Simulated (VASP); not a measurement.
Input:

```
CELL_PARAMETERS angstrom
      2.07500    -3.59401     0.00000
      2.07500     3.59401     0.00000
      0.00000     0.00000     6.86000
ATOMIC_POSITIONS crystal
  Mg 0.02196 0.03587 0.00000
  I  0.33333 0.66667 0.24200
  I  0.66667 0.33333 0.75800
```

All values below come from PBE GGA, VASP's PBE PAW potentials (set 64) (plane waves; VASP). Numerical set-up: 400 eV cut-off, 5×5×3 Γ-centred mesh, Gaussian smearing of 0.050 eV, potentials Mg I.

The ions are relaxed. Give the cell that the relaxation ends in.

```
CELL_PARAMETERS angstrom
      2.07500    -3.59401     0.00000
      2.07500     3.59401     0.00000
      0.00000     0.00000     6.86000
ATOMIC_POSITIONS crystal
  Mg 0.00720 0.01175 0.00002
  I  0.34102 0.67983 0.24327
  I  0.67375 0.34429 0.75671
```
Space group P-3m1 (164), at a tolerance of 0.03 Å.

How much energy does the relaxation gain?

The energy (σ→0) changes by -7.4 meV/atom, in 9 ionic steps.

The compound is MgI2 in the 1T layered structure. In the starting cell atoms are displaced from their ideal sites. This run relaxes the ions in a fixed cell.
